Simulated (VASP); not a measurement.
A 79-atom supercell of Al$_{2}$O$_{3}$ (corundum) holds O vacancy in charge state -2. It is relaxed twice, with the total moment held at 0 and at 2 μB. The numbers are results of PBE GGA, VASP's PBE PAW potentials (set 64) (plane waves; VASP), not measurements. Settings: PREC = Normal, LREAL = Auto, ISYM = 0, NELECT = 380.0, EDIFF = 1E-5, 400 eV cut-off, 1×1×1 Γ-centred mesh, Gaussian smearing of 0.050 eV, potentials Al O.

The cell is charged, with a uniform compensating background. The supercell is sampled at Γ alone, which is coarse: total energies, pressure and levels can be off, energies of defects by several tenths of an eV.

**Question.** Which spin state lies lower, and by how much?

**Answer.** The state with 0 μB lies lower, by 0.28 eV.

The cell is a supercell with a defect, built from Al2O3 (corundum).
